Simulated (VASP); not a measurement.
Level of theory: LDA (Ceperley-Alder, Perdew-Zunger), VASP's LDA PAW potentials (set 64) (plane waves; VASP).

The input files of a VASP run:

### INCAR
```
LCHARG = .False.
ISIF = 3   ! ions, shape and volume
EDIFFG = -0.02   ! ionic stop
SYSTEM = Mg2Ge
EDIFF = 1E-6   ! SCF stop (eV)
ALGO = Normal
LASPH = .True.
LREAL = .False.
NSW = 40
NELM = 100   ! most electronic steps
LWAVE = .False.
ISMEAR = 1
SIGMA = 0.1   ! width (eV)
PSTRESS = 300   ! kbar
ENCUT = 500
IBRION = 2   ! conjugate gradients
PREC = Accurate
LMAXMIX = 4
```

**POSCAR**
```
Mg2Ge
1
    0.0000000000     2.9142497213     2.9142497213
    2.9142497213     0.0000000000     2.9142497213
    2.9142497213     2.9142497213     0.0000000000
Mg Ge
2 1
Direct
  0.2500000000   0.2500000000   0.2500000000
  0.7500000000   0.7500000000   0.7500000000
  0.0000000000   0.0000000000   0.0000000000
```

**KPOINTS**
```
Automatic mesh
0
Gamma
9 9 9
0 0 0
```

POTCAR, in this order: Mg Ge_d (LDA.64 set). Program: vasp_std.

The resulting files:

**OUTCAR**
```
 ion  position               nearest neighbor table
   1  0.250  0.250  0.250-   3 2.52   3 2.52   3 2.52   3 2.52   2 2.91   2 2.91   2 2.91   2 2.91
                             2 2.91   2 2.91
   2  0.750  0.750  0.750-   3 2.52   3 2.52   3 2.52   3 2.52   1 2.91   1 2.91   1 2.91   1 2.91
                             1 2.91   1 2.91
   3  0.000  0.000  0.000-   2 2.52   2 2.52   2 2.52   1 2.52   2 2.52   1 2.52   1 2.52   1 2.52
  LATTYP: Found a face centered cubic cell.
 ALAT       =     5.8284994426
 Subroutine PRICEL returns:
 Original cell was already a primitive cell.
 Subroutine GETGRP returns: Found 48 space group operations
The static configuration has the point symmetry O_h .
The dynamic configuration has the point symmetry O_h .
 Subroutine INISYM returns: Found 48 space group operations
 Subroutine IBZKPT returns following result:
 Found     35 irreducible k-points:

 Following reciprocal coordinates:
            Coordinates               Weight
  0.000000  0.000000  0.000000      1.000000
  0.111111  0.000000  0.000000      8.000000
  0.222222  0.000000  0.000000      8.000000
  0.333333  0.000000  0.000000      8.000000
  0.444444  0.000000  0.000000      8.000000
  0.111111  0.111111  0.000000      6.000000
  0.222222  0.111111  0.000000     24.000000
  0.333333  0.111111  0.000000     24.000000
  0.444444  0.111111  0.000000     24.000000
 -0.444444  0.111111  0.000000     24.000000
 -0.333333  0.111111  0.000000     24.000000
 -0.222222  0.111111  0.000000     24.000000
 -0.111111  0.111111  0.000000     12.000000
  0.222222  0.222222  0.000000      6.000000
  0.333333  0.222222  0.000000     24.000000
  0.444444  0.222222  0.000000     24.000000
 -0.444444  0.222222  0.000000     24.000000
 -0.333333  0.222222  0.000000     24.000000
 -0.222222  0.222222  0.000000     12.000000
  0.333333  0.333333  0.000000      6.000000
  0.444444  0.333333  0.000000     24.000000
 -0.444444  0.333333  0.000000     24.000000
 -0.333333  0.333333  0.000000     12.000000
  0.444444  0.444444  0.000000      6.000000
 -0.444444  0.444444  0.000000     12.000000
  0.333333  0.222222  0.111111     24.000000
  0.444444  0.222222  0.111111     48.000000
 -0.444444  0.222222  0.111111     48.000000
  0.444444  0.333333  0.111111     24.000000
 -0.444444  0.333333  0.111111     48.000000
 -0.333333  0.333333  0.111111     48.000000
 -0.222222  0.333333  0.111111     24.000000
 -0.444444  0.444444  0.111111     24.000000
 -0.333333  0.444444  0.111111     24.000000
 -0.333333  0.444444  0.222222     24.000000
   k-points           NKPTS =     35   k-points in BZ     NKDIM =     35   number of bands    NBANDS=     13
   number of dos      NEDOS =    301   number of ions     NIONS =      3
   total plane-waves  NPLWV =  27000
   dimension x,y,z NGX =    30 NGY =   30 NGZ =   30
   dimension x,y,z NGXF=    60 NGYF=   60 NGZF=   60
   ions per type =               2   1
   PREC   = accura    normal or accurate (medium, high low for compatibility)
   ISTART =      0    job   : 0-new  1-cont  2-samecut
   ICHARG =      2    charge: 1-file 2-atom 10-const
   ISPIN  =      1    spin polarized calculation?
   LNONCOLLINEAR =      F non collinear calculations
   LSORBIT =      F    spin-orbit coupling
   INIWAV =      1    electr: 0-lowe 1-rand  2-diag
   ENCUT  =  500.0 eV  36.75 Ry    6.06 a.u.   7.51  7.51  7.51*2*pi/ulx,y,z
   NELM   =    100;   NELMIN=  2; NELMDL= -5     # of ELM steps
   EDIFF  = 0.1E-05   stopping-criterion for ELM
   LREAL  =      F    real-space projection
   NLSPLINE    = F    spline interpolate recip. space projectors
   LMAXMIX     =    4 max onsite mixed and CHGCAR
   VOSKOWN=      0    Vosko Wilk Nusair interpolation
   EDIFFG = -.2E-01   stopping-criterion for IOM
...
```

### OSZICAR
```
       N       E                     dE             d eps       ncg     rms          rms(c)
DAV:   1     0.860889112014E+02    0.86089E+02   -0.92875E+03   965   0.258E+03
DAV:   2     0.451362365707E+00   -0.85638E+02   -0.82343E+02   950   0.467E+02
DAV:   3    -0.963324733281E+01   -0.10085E+02   -0.98970E+01  1125   0.100E+02
DAV:   4    -0.988022709535E+01   -0.24698E+00   -0.24692E+00  1055   0.169E+01
DAV:   5    -0.988482619770E+01   -0.45991E-02   -0.45990E-02  1125   0.251E+00    0.400E+00
DAV:   6    -0.939473518506E+01    0.49009E+00   -0.57449E-01  1090   0.458E+00    0.214E+00
DAV:   7    -0.926661773296E+01    0.12812E+00   -0.31706E-01  1135   0.390E+00    0.515E-01
DAV:   8    -0.926351385832E+01    0.31039E-02   -0.16886E-02  1090   0.214E+00    0.133E-01
DAV:   9    -0.926316976754E+01    0.34409E-03   -0.94898E-04  1165   0.583E-01    0.374E-02
DAV:  10    -0.926314654843E+01    0.23219E-04   -0.82761E-05  1015   0.106E-01    0.687E-03
DAV:  11    -0.926314753746E+01   -0.98903E-06   -0.74810E-06  1160   0.369E-02
   1 F= 0.55979902E-02 E0= 0.57016743E-02  d E =0.559799E-02
       N       E                     dE             d eps       ncg     rms          rms(c)
DAV:   1    -0.120805189841E+02   -0.28174E+01   -0.44675E+01  1105   0.113E+02    0.124E+01
DAV:   2    -0.876966548006E+01    0.33109E+01   -0.66606E+00  1080   0.664E+01    0.546E+00
DAV:   3    -0.800535884827E+01    0.76431E+00   -0.43345E-01  1090   0.111E+01    0.211E+00
DAV:   4    -0.788373655377E+01    0.12162E+00   -0.55691E-02   930   0.287E+00    0.789E-01
DAV:   5    -0.788297873842E+01    0.75782E-03   -0.36331E-03  1130   0.131E+00    0.191E-01
DAV:   6    -0.788285287239E+01    0.12587E-03   -0.25698E-04  1124   0.242E-01    0.485E-02
DAV:   7    -0.788283774175E+01    0.15131E-04   -0.82518E-05  1200   0.187E-01    0.851E-03
DAV:   8    -0.788283777769E+01   -0.35945E-07   -0.37716E-06  1027   0.268E-02
   2 F= 0.69789229E-01 E0= 0.69808909E-01  d E =0.641912E-01
       N       E                     dE             d eps       ncg     rms          rms(c)
DAV:   1    -0.999727073844E+01   -0.21144E+01   -0.17734E+01  1125   0.971E+01    0.613E+00
DAV:   2    -0.904925856385E+01    0.94801E+00   -0.15195E+00  1075   0.222E+01    0.310E+00
DAV:   3    -0.879359688365E+01    0.25566E+00   -0.33976E-01  1100   0.986E+00    0.878E-01
DAV:   4    -0.876706471969E+01    0.26532E-01   -0.26255E-02  1095   0.274E+00    0.352E-01
DAV:   5    -0.876591486147E+01    0.11499E-02   -0.10047E-03  1015   0.381E-01    0.134E-01
DAV:   6    -0.876586315379E+01    0.51708E-04   -0.83708E-05  1160   0.172E-01    0.109E-02
DAV:   7    -0.876585865424E+01    0.44996E-05   -0.38445E-06  1042   0.187E-02    0.862E-03
DAV:   8    -0.876585799417E+01    0.66007E-06   -0.21966E-06   785   0.314E-02
   3 F= -.10404621E+00 E0= -.10400178E+00  d E =-.109644E+00
```

OUTCAR:
```
------------------------ aborting loop because EDIFF is reached ----------------------------------------
  FORCE on cell =-STRESS in cart. coord.  units (eV):
  Direction    XX          YY          ZZ          XY          YZ          ZX
  --------------------------------------------------------------------------------------
  Total        8.6042572      8.6042572      8.6042572      0.0000000     -0.0000000      0.0000000
  in kB      298.0066097    298.0066097    298.0066097      0.0000000     -0.0000000      0.0000000
  external PRESSURE =      -1.9933903 kB  Pullay stress =     300.0000000 kB
  volume of cell :       46.26
      direct lattice vectors                 reciprocal lattice vectors
     0.000000000  2.849198398  2.849198398    -0.175487955  0.175487955  0.175487955
     2.849198398 -0.000000000  2.849198398     0.175487955 -0.175487955  0.175487955
     2.849198398  2.849198398 -0.000000000     0.175487955  0.175487955 -0.175487955
  FREE ENERGIE OF THE ION-ELECTRON SYSTEM (eV)
  ---------------------------------------------------
  free  energy   TOTEN  =        -8.7658579942 eV

  energy  without entropy=       -8.7657247027  energy(sigma->0) =       -8.76581356
  enthalpy is  TOTEN    =        -0.1040462088 eV   P V=        8.6618117854

 reached required accuracy - stopping structural energy minimisation
```
(Selected blocks of OUTCAR.)

**CONTCAR**
```
Mg2Ge
   1.00000000000000
     0.0000000000000000    2.8491983983573905    2.8491983983573905
     2.8491983983573905   -0.0000000000000000    2.8491983983573905
     2.8491983983573905    2.8491983983573905   -0.0000000000000000
  Mg              Ge
     2     1
Direct
     0.2500000000000000    0.2500000000000000    0.2500000000000000
     0.7500000000000000    0.7500000000000000    0.7500000000000000
     0.0000000000000000    0.0000000000000000    0.0000000000000000
```

Energy and stress use the plane-wave basis of the starting cell.

The compound is Mg2Ge in the antifluorite structure. This run relaxes it under an external pressure of 30 GPa. Symmetry was kept, so distortions that lower it aren't found.
